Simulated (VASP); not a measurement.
Given:

```
CELL_PARAMETERS angstrom
      1.82500    -3.16099     0.00000
      1.82500     3.16099     0.00000
      0.00000     0.00000     5.73000
ATOMIC_POSITIONS crystal
  Y  0.35830 0.70745 0.25000
  Y  0.66667 0.33333 0.75000
```

The numbers are results of PBE GGA, VASP's PBE PAW potentials (set 64) (plane waves; VASP), not measurements. Run with 400 eV cut-off, 9×9×5 Γ-centred mesh, first-order Methfessel-Paxton smearing of 0.10 eV, potentials Y_sv.

Task: The ions are relaxed. What does this cell relax into?

Result: 
```
CELL_PARAMETERS angstrom
      1.82500    -3.16099     0.00000
      1.82500     3.16099     0.00000
      0.00000     0.00000     5.73000
ATOMIC_POSITIONS crystal
  Y  0.34622 0.68685 0.25000
  Y  0.67875 0.35394 0.75000
```
Space group P6_3/mmc (194), at a tolerance of 0.03 Å.

Task: How much energy does the relaxation gain?

Result: The energy (σ→0) changes by -5.7 meV/atom, in 5 ionic steps.

```csv
step,E(σ→0) (eV),max force (eV/Å),pressure (GPa),volume (Å³)
1,-12.8502,0.172,-0.35,66.11
2,-12.8530,0.150,-0.35,66.11
3,-12.8589,0.084,-0.36,66.11
4,-12.8607,0.046,-0.37,66.11
5,-12.8616,0.005,-0.37,66.11
```

The compound is Y in the hcp structure. In the starting cell atoms are displaced from their ideal sites. This run relaxes the ions in a fixed cell. Symmetry was kept, so distortions that lower it aren't found.
